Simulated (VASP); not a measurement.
The system is CaPtCl4.

```xyz
6
Lattice="4.1596 0.0000 0.0000 -2.0798 3.6023 0.0000 0.0000 0.0000 8.8610" Properties=species:S:1:pos:R:3 pbc="T T T"
Ca    0.0000    0.0000    4.4305
Pt    0.0000    0.0000    0.0000
Cl    0.0000    2.4016    6.5850
Cl    0.0000    2.4016    2.2760
Cl    2.0798    1.2008    6.5850
Cl    2.0798    1.2008    2.2760
```

The cell was built by a generator and needn't be a form met in nature.

```yaml
Program: VASP 6.6.1
Task: relaxation of cell and atoms
Functional: PBE
Potentials_or_basis: VASP PAW PBE potentials, release 64 (Ca_sv, Pt, Cl)
Cutoff: 600 eV
k_mesh: 7 × 7 × 3
Occupations: gaussian, width 0.05 eV
Spin: no spin polarisation
```

At the start: pressure 9.6 GPa; volume 22.13 Å³/atom.

Problem. Where does the relaxation end?

Solution. Over 17 steps the energy falls by 777.3 meV/atom and the volume is 21.87 Å³/atom (-1.2 %); space group P6/mmm (No. 191, to 0.05 Å).

Step by step:
```tsv
step	energy change (eV)	largest force (eV/Å)	pressure (GPa)	volume (Å³)
1	0.0000	0.6998	9.65	132.78
2	-3.0540	0.2856	-1.14	158.18
3	-3.4547	0.0796	-4.40	173.59
4	-3.4513	0.1060	-4.04	171.27
5	-4.0814	0.1786	-3.71	156.67
6	-4.3821	0.4648	-2.72	145.26
7	-4.0533	0.9228	4.43	122.48
8	-4.4208	0.6050	-1.65	138.98
9	-4.4225	0.5871	-1.88	140.10
10	-4.5657	0.5137	0.33	131.22
11	-4.5771	0.4693	1.34	128.16
12	-4.6477	0.1865	0.63	129.65
13	-4.6612	0.0114	0.26	130.65
14	-4.6613	0.0031	0.25	130.70
15	-4.6635	0.0019	-0.17	131.73
16	-4.6639	0.0004	-0.05	131.44
17	-4.6640	0.0003	0.01	131.23
```

Final structure:
```
Ca Pt Cl
1.0
     4.84125    0.00000    0.00000
    -2.42063    4.19265    0.00000
     0.00000    0.00000    6.46532
Ca Pt Cl
1 1 4
Direct
  0.00000 0.00000 0.50000
  0.00000 0.00000 0.00000
  0.33333 0.66667 0.75474
  0.33333 0.66667 0.24526
  0.66667 0.33333 0.75474
  0.66667 0.33333 0.24526
```

Run time: the PBE cell relaxation behind this (6 atoms in its input) needed 16 min (wall time) on one MPI rank of Intel Xeon 6975P-C (Granite Rapids). Launch command: `mpirun -np 1 vasp_std > vasp.out`. The host was shared with other jobs, which can slow a run.
